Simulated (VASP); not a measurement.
VASP runs on Fe₂SrP₂ (space group I4/mmm) share one base input (PBEsol GGA, plane waves, VASP's PBE PAW potentials (set 64)) and change the settings named in each case.

File KPOINTS:
```
Automatic mesh
0
Gamma
7 7 7
0 0 0
```

**INCAR**
```
ALGO = Normal
EDIFF = 1E-6
ENCUT = 300
GGA = PS
ISIF = 2
ISMEAR = 0
LASPH = .True.
LCHARG = .False.
LMAXMIX = 4
LREAL = .False.
LWAVE = .False.
NELM = 100
PREC = Accurate
SIGMA = 0.272
SYSTEM = Sr(FeP)2
```

### POSCAR
```
Sr(FeP)2
6.3098880
 -0.3021559178   0.3021559178   0.9041036862
  0.3021559178  -0.3021559178   0.9041036862
  0.3021559178   0.3021559178  -0.9041036862
Sr Fe P
1 2 2
Cartesian
  0.0000000000   0.0000000000   0.0000000000
  0.0000000000   0.3021559178   0.4520518431
  0.3021559178   0.0000000000   0.4520518431
  0.0000000000  -0.0000000000   1.1858947231
 -0.0000000000   0.0000000000   0.6223126493
```

POTCAR, in this order: Sr_sv Fe P (PBE.64 set). Program: vasp_std.

```tsv
change	E(σ→0) (eV/atom)	pressure (GPa)	−TS (eV)
base run	-7.1508	-3.88	-0.0892
GGA removed, POTCAR Sr_sv Fe P (LDA.64 set)	-7.4838	-7.46	-0.0886
GGA_COMPAT = .FALSE., LNONCOLLINEAR = .TRUE., LSORBIT = .TRUE., MAGMOM = 0.0 0.0 0.0 0.0 0.0 0.0 0.0 0.0 0.0 0.0 0.0 0.0 0.0 0.0 0.0, program vasp_ncl	-7.1707	-3.86	-0.0896
KPOINTS 1×1×1 Γ-centred mesh	-6.1298	3.22	-0.2431
```
 Energies of different potentials or functionals have different zeros. At this cut-off the stress carries a Pulay error, which pulls relaxed volumes low.

The structure comes from a computed database's Fe2SrP2 entry; how it stands against other phases isn't given here. The cell was not relaxed at this level, and it may have been scaled. The run is not spin-polarised, so no magnetic state was tried.
